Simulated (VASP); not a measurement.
Computed with PBEsol GGA, VASP's PBE PAW potentials (set 64) (plane waves; VASP 6.6.1).

A VASP calculation is set up with these files.

File POSCAR:
```
TlBr
1
    3.9160794863     0.0000000000    -0.0000000000
   -0.0000000000     3.9160794863     0.0000000000
   -0.0000000000     0.0000000000     3.9160794863
Tl Br
1 1
Direct
  0.0000000000   0.0000000000   0.0000000000
  0.5000000000   0.5000000000   0.5000000000
```

**INCAR**
```
ALGO = Normal
EDIFF = 1E-6
EDIFFG = -0.01
ENCUT = 480
GGA = PS
IBRION = 2
ISIF = 3
ISMEAR = 0
LASPH = .TRUE.
LCHARG = .FALSE.
LMAXMIX = 4
LREAL = .FALSE.
LWAVE = .FALSE.
NELM = 100
NSW = 60
PREC = Accurate
SIGMA = 0.05
SYSTEM = TlBr
```

KPOINTS:
```
K-points
0
G
  6 6 6
```

POTCAR, in this order: Tl_d Br (PBE.64 set). Program: vasp_std.

Output

### OSZICAR
```
       N       E                     dE             d eps       ncg     rms          rms(c)
DAV:   1     0.945648513933E+02    0.94565E+02   -0.95873E+03   584   0.117E+03
DAV:   2    -0.268163931045E+01   -0.97246E+02   -0.94492E+02   722   0.241E+02
DAV:   3    -0.622167309457E+01   -0.35400E+01   -0.35345E+01   608   0.428E+01
DAV:   4    -0.624094280452E+01   -0.19270E-01   -0.19269E-01   662   0.387E+00
DAV:   5    -0.624112377748E+01   -0.18097E-03   -0.18097E-03   620   0.367E-01    0.320E+00
DAV:   6    -0.605041015359E+01    0.19071E+00   -0.34515E-01   622   0.352E+00    0.185E+00
DAV:   7    -0.603127484335E+01    0.19135E-01   -0.10327E-01   578   0.169E+00    0.919E-01
DAV:   8    -0.603083451224E+01    0.44033E-03   -0.12375E-02   608   0.854E-01    0.142E-01
DAV:   9    -0.603067021222E+01    0.16430E-03   -0.89760E-04   652   0.200E-01    0.568E-02
DAV:  10    -0.603072714049E+01   -0.56928E-04   -0.14525E-04   608   0.740E-02    0.140E-02
DAV:  11    -0.603072350830E+01    0.36322E-05   -0.19991E-05   596   0.336E-02    0.399E-03
DAV:  12    -0.603072379162E+01   -0.28331E-06   -0.15230E-06   494   0.900E-03
   1 F= -.60307238E+01 E0= -.60307238E+01  d E =-.603072E+01
```

**OUTCAR**
```
------------------------ aborting loop because EDIFF is reached ----------------------------------------
  FORCE on cell =-STRESS in cart. coord.  units (eV):
  Direction    XX          YY          ZZ          XY          YZ          ZX
  --------------------------------------------------------------------------------------
  Total       -0.0133841     -0.0133841     -0.0133841      0.0000000      0.0000000      0.0000000
  in kB       -0.3570625     -0.3570625     -0.3570625      0.0000000      0.0000000      0.0000000
  external PRESSURE =      -0.3570625 kB  Pullay stress =       0.0000000 kB
  volume of cell :       60.06
      direct lattice vectors                 reciprocal lattice vectors
     3.916079486  0.000000000  0.000000000     0.255357432  0.000000000  0.000000000
     0.000000000  3.916079486  0.000000000     0.000000000  0.255357432  0.000000000
     0.000000000  0.000000000  3.916079486     0.000000000  0.000000000  0.255357432
  FREE ENERGIE OF THE ION-ELECTRON SYSTEM (eV)
  ---------------------------------------------------
  free  energy   TOTEN  =        -6.0307237916 eV

  energy  without entropy=       -6.0307237916  energy(sigma->0) =       -6.03072379

 reached required accuracy - stopping structural energy minimisation
```
(Selected blocks of OUTCAR.)

The compound is TlBr in the CsCl type structure. It was relaxed first, which changed the volume by -5 %. The start is the result of an earlier pass.
